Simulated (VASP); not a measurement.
Calculation: revTPSS meta-GGA, VASP's PBE PAW potentials (set 64) (plane waves; VASP 6.6.1).

A VASP calculation is set up with these files.

KPOINTS:
```
Automatic mesh
0
Gamma
5 5 7
0 0 0
```

**INCAR**
```
# general
SYSTEM  = ZnF2
PREC    = Accurate
ENCUT   = 520
LREAL   = .False.
LASPH   = .True.   # aspherical one-centre terms

# electronic loop
EDIFF   = 1E-7   # SCF stop (eV)
NELM    = 100
ALGO    = Normal   # blocked Davidson
LMAXMIX = 4   # l cut-off of mixed one-centre charges
LMIXTAU = .True.

# smearing
ISMEAR  = 0   # Gaussian
SIGMA   = 0.05   # width (eV)

# functional
METAGGA = RTPSS

# ions
IBRION  = 2
NSW     = 30   # most ionic steps
ISIF    = 4   # ions and shape, fixed volume
EDIFFG  = -0.01

# output
LWAVE   = .False.
LCHARG  = .False.
```

File POSCAR:
```
ZnF2
1
    4.8145856353     0.0000000000     0.0000000000
    0.0000000000     4.8145856353     0.0000000000
    0.0000000000     0.0000000000     3.2079866039
Zn F
2 4
Direct
  0.0000000000   1.0000000000   0.0000000000
  0.5000000000   0.5000000000   0.5000000000
  0.3033883596   0.3033883596   0.0000000000
  0.8033883596   0.1966116404   0.5000000000
  0.1966116404   0.8033883596   0.5000000000
  0.6966116404   0.6966116404   1.0000000000
```

POTCAR, in this order: Zn F (PBE.64 set). Program: vasp_std.

What VASP printed:

File OSZICAR:
```
       N       E                     dE             d eps       ncg     rms          rms(c)
DAV:   1     0.640393528466E+03    0.64039E+03   -0.28150E+04  1496   0.231E+03
DAV:   2     0.643208626782E+02   -0.57607E+03   -0.55294E+03  1644   0.597E+02
DAV:   3    -0.217472187474E+02   -0.86068E+02   -0.84917E+02  1768   0.238E+02
DAV:   4    -0.245424912481E+02   -0.27953E+01   -0.27887E+01  1677   0.474E+01
DAV:   5    -0.245836202600E+02   -0.41129E-01   -0.41107E-01  1770   0.538E+00    0.124E+01
DAV:   6    -0.171833920527E+02    0.74002E+01   -0.11407E+02  1496   0.127E+02    0.933E+00
DAV:   7    -0.193614453271E+02   -0.21781E+01   -0.31861E+00  2083   0.253E+01    0.666E+00
DAV:   8    -0.202849873079E+02   -0.92354E+00   -0.10561E+01  1933   0.284E+01    0.554E+00
DAV:   9    -0.189040065677E+02    0.13810E+01   -0.34775E+00  1545   0.174E+01    0.218E+00
DAV:  10    -0.191618739733E+02   -0.25787E+00   -0.60411E-01  1503   0.920E+00    0.678E-01
DAV:  11    -0.193656911585E+02   -0.20382E+00   -0.33879E-01  2252   0.726E+00    0.912E-01
DAV:  12    -0.194146057151E+02   -0.48915E-01   -0.35759E-02  1558   0.181E+00    0.424E-01
DAV:  13    -0.194024077699E+02    0.12198E-01   -0.24970E-02  1727   0.122E+00    0.137E-01
DAV:  14    -0.194131179238E+02   -0.10710E-01   -0.82414E-03  1701   0.103E+00    0.196E-01
DAV:  15    -0.194130621100E+02    0.55814E-04   -0.23178E-03  2070   0.548E-01    0.776E-02
DAV:  16    -0.194137419057E+02   -0.67980E-03   -0.40219E-04  1635   0.180E-01    0.244E-02
DAV:  17    -0.194137522567E+02   -0.10351E-04   -0.41600E-05  1826   0.730E-02    0.800E-03
DAV:  18    -0.194138658751E+02   -0.11362E-03   -0.34208E-05  1537   0.782E-02    0.263E-03
DAV:  19    -0.194138723556E+02   -0.64805E-05   -0.15286E-06  1726   0.137E-02    0.221E-03
DAV:  20    -0.194138720998E+02    0.25588E-06   -0.30728E-07  1303   0.975E-03    0.166E-03
DAV:  21    -0.194138726480E+02   -0.54824E-06   -0.29972E-07  1206   0.120E-02    0.624E-04
DAV:  22    -0.194138729721E+02   -0.32415E-06   -0.18557E-07  1049   0.517E-03    0.274E-04
DAV:  23    -0.194138729601E+02    0.12025E-07   -0.33521E-08   870   0.297E-03
   1 F= -.19413873E+02 E0= -.19413873E+02  d E =-.194139E+02
       N       E                     dE             d eps       ncg     rms          rms(c)
DAV:   1    -0.194120276355E+02    0.18453E-02   -0.94002E-01  1488   0.763E+00    0.508E-01
DAV:   2    -0.194169172772E+02   -0.48896E-02   -0.55473E-02  1663   0.209E+00    0.294E-01
DAV:   3    -0.194165563880E+02    0.36089E-03   -0.20006E-03  1955   0.494E-01    0.120E-01
DAV:   4    -0.194162653276E+02    0.29106E-03   -0.78571E-04  1990   0.381E-01    0.115E-02
DAV:   5    -0.194166889997E+02   -0.42367E-03   -0.55540E-04  1524   0.250E-01    0.138E-02
DAV:   6    -0.194169079138E+02   -0.21891E-03   -0.43969E-05  1621   0.650E-02    0.660E-03
DAV:   7    -0.194169111972E+02   -0.32834E-05   -0.52914E-06  1735   0.256E-02    0.312E-03
DAV:   8    -0.194169221247E+02   -0.10928E-04   -0.85327E-06  1572   0.276E-02    0.160E-03
DAV:   9    -0.194169219607E+02    0.16403E-06   -0.57699E-07  1732   0.841E-03    0.125E-03
DAV:  10    -0.194169231906E+02   -0.12299E-05   -0.49319E-07  1406   0.708E-03    0.285E-04
DAV:  11    -0.194169235169E+02   -0.32635E-06   -0.20617E-07  1160   0.451E-03    0.253E-04
DAV:  12    -0.194169235562E+02   -0.39292E-07   -0.15581E-08   807   0.188E-03
   2 F= -.19416924E+02 E0= -.19416924E+02  d E =-.305060E-02
       N       E                     dE             d eps       ncg     rms          rms(c)
DAV:   1    -0.194036105631E+02    0.13313E-01   -0.30560E+00  1488   0.138E+01    0.921E-01
DAV:   2    -0.194194018262E+02   -0.15791E-01   -0.18028E-01  1670   0.379E+00    0.531E-01
DAV:   3    -0.194182381622E+02    0.11637E-02   -0.65823E-03  1986   0.920E-01    0.219E-01
DAV:   4    -0.194173124704E+02    0.92569E-03   -0.25393E-03  1999   0.688E-01    0.221E-02
DAV:   5    -0.194186949428E+02   -0.13825E-02   -0.17835E-03  1503   0.450E-01    0.248E-02
DAV:   6    -0.194193999554E+02   -0.70501E-03   -0.12676E-04  1586   0.110E-01    0.133E-02
DAV:   7    -0.194193724405E+02    0.27515E-04   -0.14769E-05  1775   0.419E-02    0.731E-03
DAV:   8    -0.194194584881E+02   -0.86048E-04   -0.45821E-05  1516   0.647E-02    0.328E-03
DAV:   9    -0.194194573019E+02    0.11863E-05   -0.23442E-06  1727   0.170E-02    0.268E-03
DAV:  10    -0.194194594657E+02   -0.21638E-05   -0.70931E-07  1544   0.801E-03    0.146E-03
DAV:  11    -0.194194619107E+02   -0.24450E-05   -0.16365E-06  1600   0.108E-02    0.513E-04
DAV:  12    -0.194194621000E+02   -0.18930E-06   -0.54752E-08   870   0.244E-03    0.323E-04
DAV:  13    -0.194194621122E+02   -0.12156E-07   -0.19537E-08   800   0.233E-03
   3 F= -.19419462E+02 E0= -.19419462E+02  d E =-.558915E-02
       N       E                     dE             d eps       ncg     rms          rms(c)
DAV:   1    -0.194191446770E+02    0.31742E-03   -0.70074E-02  1488   0.208E+00    0.139E-01
DAV:   2    -0.194195084041E+02   -0.36373E-03   -0.41450E-03  1663   0.568E-01    0.809E-02
DAV:   3    -0.194194798337E+02    0.28570E-04   -0.14793E-04  1985   0.131E-01    0.328E-02
DAV:   4    -0.194194584042E+02    0.21430E-04   -0.60406E-05  1960   0.105E-01    0.302E-03
DAV:   5    -0.194194920817E+02   -0.33678E-04   -0.41166E-05  1503   0.677E-02    0.381E-03
DAV:   6    -0.194195072531E+02   -0.15171E-04   -0.43157E-06  1579   0.202E-02    0.150E-03
DAV:   7    -0.194195080638E+02   -0.81066E-06   -0.58923E-07  1673   0.790E-03    0.434E-04
DAV:   8    -0.194195079825E+02    0.81263E-07   -0.15605E-07   982   0.373E-03
   4 F= -.19419508E+02 E0= -.19419508E+02  d E =-.563502E-02
```

File OUTCAR:
```
------------------------ aborting loop because EDIFF is reached ----------------------------------------
  FORCE on cell =-STRESS in cart. coord.  units (eV):
  Direction    XX          YY          ZZ          XY          YZ          ZX
  --------------------------------------------------------------------------------------
  Total       -2.5711416     -2.5711416     -2.5427917     -0.0000000      0.0000000      0.0000000
  in kB      -55.3969935    -55.3969935    -54.7861763     -0.0000000      0.0000000      0.0000000
  external PRESSURE =     -55.1933878 kB  Pullay stress =       0.0000000 kB
  volume of cell :       74.36
      direct lattice vectors                 reciprocal lattice vectors
     4.837021321  0.000000000  0.000000000     0.206738803  0.000000000  0.000000000
    -0.000000000  4.837021321  0.000000000    -0.000000000  0.206738803  0.000000000
     0.000000000  0.000000000  3.178296241     0.000000000  0.000000000  0.314633981
 POSITION                                       TOTAL-FORCE (eV/Angst)
 -----------------------------------------------------------------------------------
      4.83702      4.83702      0.00000        -0.000000      0.000000     -0.000000
      2.41851      2.41851      1.58915        -0.000000      0.000000     -0.000000
      1.47798      1.47798      3.17830         0.003449      0.003449      0.000000
      3.89649      0.94053      1.58915         0.003449     -0.003449     -0.000000
      0.94053      3.89649      1.58915        -0.003449      0.003449      0.000000
      3.35904      3.35904      0.00000        -0.003449     -0.003449     -0.000000
 -----------------------------------------------------------------------------------
    total drift:                                0.000000      0.000000      0.000000
  FREE ENERGIE OF THE ION-ELECTRON SYSTEM (eV)
  ---------------------------------------------------
  free  energy   TOTEN  =       -19.4195079825 eV

  energy  without entropy=      -19.4195079825  energy(sigma->0) =      -19.41950798

 reached required accuracy - stopping structural energy minimisation
```
(Selected blocks of OUTCAR.)

**CONTCAR**
```
ZnF2
   1.00000000000000
     4.8370213205845962    0.0000000000000000    0.0000000000000000
    -0.0000000000000000    4.8370213205845962    0.0000000000000000
     0.0000000000000000    0.0000000000000000    3.1782962407355559
  Zn              F
     2     4
Direct
     1.0000000000000000    1.0000000000000000    0.0000000000000000
     0.5000000000000000    0.5000000000000000    0.5000000000000000
     0.3055559197721648    0.3055559197721648    1.0000000000000000
     0.8055559197721647    0.1944440802278352    0.5000000000000000
     0.1944440802278352    0.8055559197721647    0.5000000000000000
     0.6944440802278353    0.6944440802278353    0.0000000000000000
```

### OUTCAR
```
 val. band max:       -2.0785669783   @ k =   0.4000   0.0000   0.4286

 cond. band min:       1.5630627866   @ k =   0.0000   0.0000   0.0000


 Fermi energy:        -1.8509320534

 k-point     1 :       0.0000    0.0000    0.0000
  band No.  band energies     occupation
      1     -24.0783      2.00000
      2     -23.4426      2.00000
      3     -23.4426      2.00000
      4     -23.4286      2.00000
      5      -7.6583      2.00000
      6      -6.9489      2.00000
      7      -6.2947      2.00000
      8      -6.2947      2.00000
      9      -6.1045      2.00000
     10      -5.0413      2.00000
     11      -4.9937      2.00000
     12      -4.9405      2.00000
     13      -4.9405      2.00000
     14      -4.9099      2.00000
     15      -4.9099      2.00000
     16      -4.8617      2.00000
     17      -4.7674      2.00000
     18      -4.5503      2.00000
     19      -3.7244      2.00000
     20      -3.5219      2.00000
     21      -3.2082      2.00000
     22      -3.2082      2.00000
     23      -2.8733      2.00000
     24      -2.2481      2.00000
     25      -2.2481      2.00000
     26      -2.0967      2.00000
     27       1.5631      0.00000
     28       7.2152      0.00000
     29       7.8119      0.00000
     30       7.8119      0.00000
     31      11.5955      0.00000

 k-point     2 :       0.2000    0.0000    0.0000
  band No.  band energies     occupation
      1     -24.0293      2.00000
      2     -23.5522      2.00000
      3     -23.4333      2.00000
      4     -23.3844      2.00000
      5      -7.4896      2.00000
      6      -6.8929      2.00000
      7      -6.2875      2.00000
      8      -6.2833      2.00000
      9      -6.0109      2.00000
     10      -5.4279      2.00000
     11      -5.4027      2.00000
     12      -5.1002      2.00000
     13      -5.0775      2.00000
     14      -5.0010      2.00000
     15      -4.7174      2.00000
     16      -4.6586      2.00000
     17      -4.5099      2.00000
...
```

The compound is ZnF2 in the rutile structure. This cell is one point of a volume scan, at 1.06 of the reference volume. Symmetry was kept, so distortions that lower it aren't found.
